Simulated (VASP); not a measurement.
# XPS shifts in Al9Cd, part 2 of 3

Wanted: the chemical shifts that photoemission would resolve in Al9Cd.

VASP 6.6.1, plane waves and PAW; the level of theory is named at each step.

So far. Step 2 (Relaxation): The forces on the free atoms are under 0.05 eV/Å.

**3. Initial state**

Level of this step: PBE; plane waves and PAW (Cd, Al) (VASP).

The cell without a hole gives, with ICORELEVEL = 1, the Kohn-Sham core levels of the initial state.

INCAR

```
SYSTEM = Al9Cd
PREC = Normal
ENCUT = 330
EDIFF = 1E-05
NELM = 120
ISMEAR = 0
SIGMA = 0.1
LREAL = Auto
ALGO = Fast
GGA = PE
NBANDS = 59
LORBIT = 11
LWAVE = .FALSE.
LCHARG = .FALSE.
KPAR = 2
NCORE = 4
ICORELEVEL = 1
ISIF = 0
LVHAR = .TRUE.
```

POSCAR

```
Al9Cd
1.0
    5.7134227920      0.0000000000      0.0000000000
    0.0000000000      5.7134227920      0.0000000000
    0.0000000000      0.0000000000     22.0800000000
Cd Al
2 18
Direct
    0.0000000000      0.0000000000      0.6993449522
    0.0000000000      0.0000000000      0.3006550478
    0.5000000000      0.0000000000      0.6778539462
    0.0000000000      0.5000000000      0.6778539462
    0.5000000000      0.5000000000      0.6800776038
    0.2502813470      0.2502813470      0.5901282896
    0.7497186530      0.2502813470      0.5901282896
    0.2502813470      0.7497186530      0.5901282896
    0.7497186530      0.7497186530      0.5901282896
    0.0000000000      0.0000000000      0.5000000000
    0.5000000000      0.0000000000      0.5000000000
    0.0000000000      0.5000000000      0.5000000000
    0.5000000000      0.5000000000      0.5000000000
    0.2502813470      0.2502813470      0.4098717104
    0.7497186530      0.2502813470      0.4098717104
    0.2502813470      0.7497186530      0.4098717104
    0.7497186530      0.7497186530      0.4098717104
    0.5000000000      0.0000000000      0.3221460538
    0.0000000000      0.5000000000      0.3221460538
    0.5000000000      0.5000000000      0.3199223962
```

KPOINTS

```
Automatic mesh
0
Gamma
4 4 1
0 0 0
```

PAW data sets: Cd and Al (PBE family, release 64).

Started as:

```console
$ mpirun -np 8 vasp_std
```

The log of the run:

```text
[banner, memory and clock lines left out]
running    8 mpi-ranks, on    1 nodes
 distrk:  each k-point on    4 cores,    2 groups
 distr:  one band on    4 cores,    1 groups

 POSCAR found type information on POSCAR CdAl
 POSCAR found :  2 types and      20 ions
 LDA part: xc-table for (Slater+PW92), standard interpolation
 POSCAR, INCAR and KPOINTS ok, starting setup
 FFT: planning ... GRIDC
 FFT: planning ... GRID_SOFT
 FFT: planning ... GRID
 WAVECAR not read
 entering main loop
       N       E                     dE             d eps       ncg     rms          rms(c)
DAV:   1     0.267991807999E+03    0.26799E+03   -0.21170E+04   708   0.709E+02
DAV:   2    -0.483361180979E+02   -0.31633E+03   -0.29480E+03   869   0.172E+02
DAV:   3    -0.690754107478E+02   -0.20739E+02   -0.20138E+02   896   0.448E+01
DAV:   4    -0.696145593901E+02   -0.53915E+00   -0.53757E+00   992   0.756E+00
DAV:   5    -0.696360327997E+02   -0.21473E-01   -0.21464E-01  1136   0.141E+00    0.771E+00
RMM:   6    -0.659470218603E+02    0.36890E+01   -0.10495E+01   760   0.633E+00    0.701E+00
RMM:   7    -0.654078242305E+02    0.53920E+00   -0.89303E-01   751   0.248E+00    0.375E+00
RMM:   8    -0.653015280988E+02    0.10630E+00   -0.38129E-01   790   0.150E+00    0.608E-01
RMM:   9    -0.652914150355E+02    0.10113E-01   -0.51622E-02   865   0.597E-01    0.299E-01
RMM:  10    -0.652912523546E+02    0.16268E-03   -0.10028E-02   843   0.312E-01    0.172E-01
RMM:  11    -0.652906044597E+02    0.64789E-03   -0.25818E-03   933   0.159E-01    0.106E-01
RMM:  12    -0.652901120163E+02    0.49244E-03   -0.16119E-03   854   0.934E-02    0.324E-02
RMM:  13    -0.652901139526E+02   -0.19364E-05   -0.29508E-04   912   0.535E-02    0.278E-02
RMM:  14    -0.652899977389E+02    0.11621E-03   -0.24440E-04   788   0.323E-02    0.247E-02
RMM:  15    -0.652901729968E+02   -0.17526E-03   -0.91734E-05   703   0.213E-02    0.104E-02
RMM:  16    -0.652903033996E+02   -0.13040E-03   -0.18604E-05   609   0.127E-02    0.460E-03
RMM:  17    -0.652906057181E+02   -0.30232E-03   -0.17923E-05   580   0.104E-02    0.825E-03
RMM:  18    -0.652906905307E+02   -0.84813E-04   -0.49133E-06   480   0.632E-03    0.445E-03
RMM:  19    -0.652907320699E+02   -0.41539E-04   -0.22277E-06   397   0.444E-03    0.306E-03
RMM:  20    -0.652907445814E+02   -0.12511E-04   -0.10427E-06   333   0.348E-03    0.186E-03
RMM:  21    -0.652907457958E+02   -0.12144E-05   -0.21240E-07   216   0.285E-03
   1 F= -.65290746E+02 E0= -.65268919E+02  d E =-.436534E-01
```

Elapsed: 11 s, on 8 MPI ranks of Intel Xeon 6975P-C (Granite Rapids), shared host; peak memory 1.4 GiB; 80 s of CPU time.

OUTCAR, selected parts (step 3):

```text
The static configuration has the point symmetry D_4h.

 Found      6 irreducible k-points:

   k-points           NKPTS =      6   k-points in BZ     NKDIM =      6   number of bands    NBANDS=     59

   NELECT =      78.0000    total number of electrons

 the core state eigenenergies are
   1-  1s -26515.3492  2s  -3932.5364  2p  -3527.7919  3s   -729.3787  3p   -596.6682
       3d   -389.1233  4s   -101.5030  4p    -62.5477
   2-  1s -26515.3492  2s  -3932.5364  2p  -3527.7919  3s   -729.3787  3p   -596.6682
       3d   -389.1233  4s   -101.5030  4p    -62.5477
   3-  1s  -1504.9967  2s   -102.2129  2p    -63.6743
   4-  1s  -1504.9967  2s   -102.2129  2p    -63.6743
   5-  1s  -1505.0002  2s   -102.1908  2p    -63.6537
   6-  1s  -1504.9707  2s   -102.2139  2p    -63.6724
   7-  1s  -1504.9707  2s   -102.2139  2p    -63.6724
   8-  1s  -1504.9707  2s   -102.2139  2p    -63.6724
   9-  1s  -1504.9707  2s   -102.2139  2p    -63.6724
  10-  1s  -1504.8385  2s   -102.0947  2p    -63.5525
  11-  1s  -1504.7500  2s   -102.0247  2p    -63.4819
  12-  1s  -1504.7500  2s   -102.0247  2p    -63.4819
  13-  1s  -1504.6798  2s   -101.9685  2p    -63.4247
  14-  1s  -1504.9707  2s   -102.2139  2p    -63.6724
  15-  1s  -1504.9707  2s   -102.2139  2p    -63.6724
  16-  1s  -1504.9707  2s   -102.2139  2p    -63.6724
  17-  1s  -1504.9707  2s   -102.2139  2p    -63.6724
  18-  1s  -1504.9967  2s   -102.2129  2p    -63.6743
  19-  1s  -1504.9967  2s   -102.2129  2p    -63.6743
  20-  1s  -1505.0002  2s   -102.1908  2p    -63.6537

 E-fermi :   1.3582

 k-point     1 :       0.0000    0.0000    0.0000
  band No.  band energies     occupation
    ...
     38       0.0336      2.00000
     39       1.0058      2.00000
     40       1.2171      1.95411
     41       1.2171      1.95411
     42       1.3733      0.83110
     43       1.4620      0.14224
     44       1.7478      0.00000
     45       2.2361      0.00000
     46       2.2361      0.00000
     47       2.4066      0.00000
    ...

 k-point     2 :       0.2500    0.0000    0.0000
  band No.  band energies     occupation
    ...
     34      -0.1960      2.00000
     35      -0.1742      2.00000
     36      -0.0764      2.00000
     37       0.0731      2.00000
     38       0.1054      2.00000
     39       1.5330      0.01347
     40       1.7229      0.00000
     41       1.7486      0.00000
     42       1.8278      0.00000
     43       1.8932      0.00000
    ...

 POSITION                                       TOTAL-FORCE (eV/Angst)
 -----------------------------------------------------------------------------------
      0.00000      0.00000     15.44154         0.000000      0.000000      0.222695
      0.00000      0.00000      6.63846         0.000000      0.000000     -0.222695
      2.85671      0.00000     14.96702         0.000000      0.000000      0.380875
      0.00000      2.85671     14.96702         0.000000      0.000000      0.380875
      2.85671      2.85671     15.01611         0.000000      0.000000      0.285912
      1.42996      1.42996     13.03003        -0.036959     -0.036959     -0.173817
      4.28346      1.42996     13.03003         0.036959     -0.036959     -0.173817
      1.42996      4.28346     13.03003        -0.036959      0.036959     -0.173817
      4.28346      4.28346     13.03003         0.036959      0.036959     -0.173817
      0.00000      0.00000     11.04000         0.000000      0.000000      0.000000
      2.85671      0.00000     11.04000         0.000000      0.000000      0.000000
      0.00000      2.85671     11.04000         0.000000      0.000000      0.000000
      2.85671      2.85671     11.04000         0.000000      0.000000      0.000000
      1.42996      1.42996      9.04997        -0.036959     -0.036959      0.173817
      4.28346      1.42996      9.04997         0.036959     -0.036959      0.173817
      1.42996      4.28346      9.04997        -0.036959      0.036959      0.173817
      4.28346      4.28346      9.04997         0.036959      0.036959      0.173817
      2.85671      0.00000      7.11298         0.000000      0.000000     -0.380875
      0.00000      2.85671      7.11298         0.000000      0.000000     -0.380875
      2.85671      2.85671      7.06389         0.000000      0.000000     -0.285912
 -----------------------------------------------------------------------------------
    total drift:                                0.000000     -0.000000      0.000000

  FREE ENERGIE OF THE ION-ELECTRON SYSTEM (eV)
  ---------------------------------------------------
  free  energy   TOTEN  =       -65.2907457958 eV

  energy  without entropy=      -65.2470923634  energy(sigma->0) =      -65.26891908

 total charge
# of ion       s       p       d       tot
------------------------------------------
    1        0.586   0.254   9.463  10.302
    2        0.586   0.254   9.463  10.302
    3        0.465   0.307   0.000   0.772
    4        0.465   0.307   0.000   0.772
    5        0.469   0.298   0.000   0.767
    6        0.431   0.343   0.000   0.774
    7        0.431   0.343   0.000   0.774
    8        0.431   0.343   0.000   0.774
    9        0.431   0.343   0.000   0.774
   10        0.429   0.348   0.000   0.777
   11        0.435   0.347   0.000   0.783
   12        0.435   0.347   0.000   0.783
   13        0.431   0.354   0.000   0.785
   14        0.431   0.343   0.000   0.774
   15        0.431   0.343   0.000   0.774
   16        0.431   0.343   0.000   0.774
   17        0.431   0.343   0.000   0.774
   18        0.465   0.307   0.000   0.772
   19        0.465   0.307   0.000   0.772
   20        0.469   0.298   0.000   0.767
--------------------------------------------------
tot          9.147   6.469  18.925  34.541

[... 5 parts as in an earlier step ...]

[... 6 further parts left out ...]
```

These are scalar-relativistic Kohn-Sham levels of the ground state, with no core hole, so they are not binding energies.

This step gave:

```
free energy (TOTEN)     : -65.2907 eV
energy at zero smearing : -65.2689 eV
Fermi energy            : 1.358 eV
```

The two shallowest core shells; atoms whose shallowest level rounds to another's at 0.01 eV are left out. Core levels, by row:

```tsv
atom	shell	level below the Fermi level (eV)
Cd1	4s	102.9
Cd1	4p	63.91
Al3	2s	103.6
Al3	2p	65.03
Al5	2s	103.5
Al5	2p	65.01
Al10	2s	103.5
Al10	2p	64.91
Al11	2s	103.4
Al11	2p	64.84
Al13	2s	103.3
Al13	2p	64.78
```

**4. Core hole, atom Al5**

This step: final-state core hole with the electron kept at the Fermi level, PBE; plane waves and PAW (Al, Cd, Al) (VASP 6.6.1).

System of this step: Al9Cd. The cell holds 20 atoms: 18 Al and 2 Cd. Its edges and angles: a = 5.713 Å, b = 5.713 Å, c = 22.080 Å, α = 90.0°, β = 90.0°, γ = 90.0°. It derives from Al. Cd replaces host atoms (quarter in the top layer, both faces). Vacuum lies along c.

A core electron of Al5 (2p) is moved to the Fermi level; this atom comes first in POSCAR as a species of its own.

INCAR: that of step 3 with these lines changed.

```diff
@@ -11,3 +11,2 @@
 NBANDS = 59
-LORBIT = 11
 LWAVE = .FALSE.
@@ -16,4 +15,7 @@
 NCORE = 4
-ICORELEVEL = 1
+ICORELEVEL = 2
+CLNT = 1
+CLN = 2
+CLL = 1
+CLZ = 1
 ISIF = 0
-LVHAR = .TRUE.
```

POSCAR: that of step 3 with these lines changed.

```diff
@@ -5,5 +5,6 @@
     0.0000000000      0.0000000000     22.0800000000
-Cd Al
-2 18
+Al Cd Al
+1 2 17
 Direct
+    0.5000000000      0.5000000000      0.6800776038
     0.0000000000      0.0000000000      0.6993449522
@@ -12,3 +13,2 @@
     0.0000000000      0.5000000000      0.6778539462
-    0.5000000000      0.5000000000      0.6800776038
     0.2502813470      0.2502813470      0.5901282896
```

KPOINTS is that of step 3.

The projector-augmented-wave data sets are Al, Cd and Al (PBE family, release 64).

Started as:

```console
$ mpirun -np 8 vasp_std
```

The log of the run:

```text
[banner, memory and clock lines left out]
running    8 mpi-ranks, on    1 nodes
 distrk:  each k-point on    4 cores,    2 groups
 distr:  one band on    4 cores,    1 groups

 POSCAR found type information on POSCAR AlCdAl
 POSCAR found :  3 types and      20 ions
 LDA part: xc-table for (Slater+PW92), standard interpolation
 POSCAR, INCAR and KPOINTS ok, starting setup
 FFT: planning ... GRIDC
 FFT: planning ... GRID_SOFT
 FFT: planning ... GRID
 WAVECAR not read
 entering main loop
       N       E                     dE             d eps       ncg     rms          rms(c)
DAV:   1     0.266169161723E+03    0.26617E+03   -0.21404E+04   708   0.714E+02
DAV:   2    -0.591541999576E+02   -0.32532E+03   -0.30245E+03   896   0.175E+02
DAV:   3    -0.801899561208E+02   -0.21036E+02   -0.20496E+02   872   0.458E+01
DAV:   4    -0.807840346634E+02   -0.59408E+00   -0.59192E+00  1072   0.768E+00
DAV:   5    -0.808071817078E+02   -0.23147E-01   -0.23145E-01  1256   0.140E+00    0.141E+01
RMM:   6    -0.765117120240E+02    0.42955E+01   -0.17806E+01   840   0.843E+00    0.842E+00
RMM:   7    -0.753323161217E+02    0.11794E+01   -0.31214E+00   837   0.372E+00    0.567E+00
RMM:   8    -0.736078112631E+02    0.17245E+01   -0.55815E-01   819   0.181E+00    0.350E+00
RMM:   9    -0.735016630554E+02    0.10615E+00   -0.28197E-01   843   0.123E+00    0.163E+00
RMM:  10    -0.734731771321E+02    0.28486E-01   -0.65275E-02   838   0.716E-01    0.397E-01
RMM:  11    -0.734706062675E+02    0.25709E-02   -0.26897E-02   939   0.416E-01    0.246E-01
RMM:  12    -0.734711922781E+02   -0.58601E-03   -0.57242E-03   965   0.193E-01    0.259E-01
RMM:  13    -0.734712025310E+02   -0.10253E-04   -0.58642E-04   901   0.759E-02    0.107E-01
RMM:  14    -0.734699622777E+02    0.12403E-02   -0.18873E-03   934   0.959E-02    0.342E-01
RMM:  15    -0.734699564457E+02    0.58320E-05   -0.13901E-04   840   0.358E-02    0.218E-01
RMM:  16    -0.734699757114E+02   -0.19266E-04   -0.13699E-03  1064   0.620E-02    0.420E-01
RMM:  17    -0.734700672363E+02   -0.91525E-04   -0.15811E-04   841   0.318E-02    0.489E-01
RMM:  18    -0.734701484333E+02   -0.81197E-04   -0.11608E-04   782   0.246E-02    0.251E-01
RMM:  19    -0.734708747955E+02   -0.72636E-03   -0.40292E-03  1042   0.876E-02    0.833E-01
RMM:  20    -0.734706114195E+02    0.26338E-03   -0.25464E-04   767   0.285E-02    0.557E-01
RMM:  21    -0.734706183951E+02   -0.69756E-05   -0.71327E-04   797   0.343E-02    0.103E-01
RMM:  22    -0.734707179427E+02   -0.99548E-04   -0.30299E-05   541   0.148E-02    0.652E-02
RMM:  23    -0.734708974190E+02   -0.17948E-03   -0.24516E-05   596   0.113E-02    0.180E-02
RMM:  24    -0.734709394216E+02   -0.42003E-04   -0.33634E-05   570   0.115E-02    0.667E-02
RMM:  25    -0.734709595659E+02   -0.20144E-04   -0.31981E-06   336   0.649E-03    0.556E-02
RMM:  26    -0.734710152455E+02   -0.55680E-04   -0.20869E-05   466   0.648E-03    0.198E-02
RMM:  27    -0.734710171919E+02   -0.19465E-05   -0.84052E-07   226   0.367E-03
   1 F= -.73471017E+02 E0= -.73438827E+02  d E =-.643805E-01
```

Run time: 13 s. Hardware: 8 MPI ranks; peak memory 1.4 GiB.

Parts of OUTCAR (step 4):

```text
 Subroutine GETGRP returns: Found  8 space group operations
 (whereof  8 operations were pure point group operations)

The static configuration has the point symmetry C_4v.

 Found      6 irreducible k-points:

   NELECT =      79.0000    total number of electrons

 the core state eigenenergies are
   1-  1s  -1541.7838  2s   -122.3221  2p    -84.8816
   2-  1s -26515.3024  2s  -3932.4916  2p  -3527.7471  3s   -729.3306  3p   -596.6201
       3d   -389.0756  4s   -101.4479  4p    -62.4912
   3-  1s -26515.3917  2s  -3932.5774  2p  -3527.8329  3s   -729.4219  3p   -596.7114
       3d   -389.1661  4s   -101.5503  4p    -62.5958
   4-  1s  -1505.1879  2s   -102.3459  2p    -63.8101
   5-  1s  -1505.1879  2s   -102.3459  2p    -63.8101
   6-  1s  -1505.0039  2s   -102.2275  2p    -63.6869
   7-  1s  -1505.0039  2s   -102.2275  2p    -63.6869
   8-  1s  -1505.0039  2s   -102.2275  2p    -63.6869
   9-  1s  -1505.0039  2s   -102.2275  2p    -63.6869
  10-  1s  -1504.8461  2s   -102.1045  2p    -63.5622
  11-  1s  -1504.8356  2s   -102.0941  2p    -63.5520
  12-  1s  -1504.8356  2s   -102.0941  2p    -63.5520
  13-  1s  -1504.7229  2s   -102.0030  2p    -63.4596
  14-  1s  -1504.9217  2s   -102.1740  2p    -63.6320
  15-  1s  -1504.9217  2s   -102.1740  2p    -63.6320
  16-  1s  -1504.9217  2s   -102.1740  2p    -63.6320
  17-  1s  -1504.9217  2s   -102.1740  2p    -63.6320
  18-  1s  -1504.9664  2s   -102.1905  2p    -63.6515
  19-  1s  -1504.9664  2s   -102.1905  2p    -63.6515
  20-  1s  -1505.0646  2s   -102.2446  2p    -63.7080

 E-fermi :   1.3688

 k-point     1 :       0.0000    0.0000    0.0000
  band No.  band energies     occupation
    ...
     39       0.8855      2.00000
     40       1.0676      1.99998
     41       1.0676      1.99998
     42       1.3776      0.90107
     43       1.3942      0.72024
     44       1.4616      0.18957
     45       2.1612      0.00000
     46       2.1612      0.00000
     47       2.3328      0.00000
     48       2.5291      0.00000
    ...

 k-point     2 :       0.2500    0.0000    0.0000
  band No.  band energies     occupation
    ...
     35      -0.2778      2.00000
     36      -0.1129      2.00000
     37      -0.1006      2.00000
     38      -0.0050      2.00000
     39       1.3733      0.94937
     40       1.4433      0.29209
     41       1.7092      0.00000
     42       1.7816      0.00000
     43       1.8240      0.00000
     44       1.8627      0.00000
    ...

 POSITION                                       TOTAL-FORCE (eV/Angst)
 -----------------------------------------------------------------------------------
      2.85671      2.85671     15.01611         0.000000      0.000000     -0.667140
      0.00000      0.00000     15.44154         0.000000      0.000000      0.143448
      0.00000      0.00000      6.63846         0.000000      0.000000     -0.186595
      2.85671      0.00000     14.96702         0.000000      0.000000      0.408461
      0.00000      2.85671     14.96702         0.000000      0.000000      0.408461
      1.42996      1.42996     13.03003         0.061962      0.061962      0.015548
      4.28346      1.42996     13.03003        -0.061962      0.061962      0.015548
      1.42996      4.28346     13.03003         0.061962     -0.061962      0.015548
      4.28346      4.28346     13.03003        -0.061962     -0.061962      0.015548
      0.00000      0.00000     11.04000         0.000000      0.000000     -0.002523
      2.85671      0.00000     11.04000         0.000000      0.000000      0.082820
      0.00000      2.85671     11.04000         0.000000      0.000000      0.082820
      2.85671      2.85671     11.04000         0.000000      0.000000      0.045493
      1.42996      1.42996      9.04997        -0.040241     -0.040241      0.091786
      4.28346      1.42996      9.04997         0.040241     -0.040241      0.091786
      1.42996      4.28346      9.04997        -0.040241      0.040241      0.091786
      4.28346      4.28346      9.04997         0.040241      0.040241      0.091786
      2.85671      0.00000      7.11298         0.000000      0.000000     -0.269716
      0.00000      2.85671      7.11298         0.000000      0.000000     -0.269716
      2.85671      2.85671      7.06389         0.000000      0.000000     -0.205153
 -----------------------------------------------------------------------------------
    total drift:                                0.000000     -0.000000      0.000733

  FREE ENERGIE OF THE ION-ELECTRON SYSTEM (eV)
  ---------------------------------------------------
  free  energy   TOTEN  =       -73.4710171919 eV

  energy  without entropy=      -73.4066366543  energy(sigma->0) =      -73.43882692

[... 6 parts as in an earlier step ...]

[... 5 further parts left out ...]
```

This run has no spin polarisation.

Numbers from this step:

```yaml
free_energy_toten: -73.4710 eV
energy_at_zero_smearing: -73.4388 eV
fermi_energy: 1.369 eV
```

This is the reference for holes on Al.

(Part 2 of 3 ends here.)

[Lines on the potential files, build, host, timing and source positions are cut from VASP's logs without a mark.]

[Logs are printed without paths, hosts, clocks, repeated set-up lines and the standing remarks that a program may print on its own settings, such as how far it seeks lower states.]

[Hosts, paths, dates, database ids (printed as entryN), source tags and the programs' standing remarks are cut or masked in the printed files.]
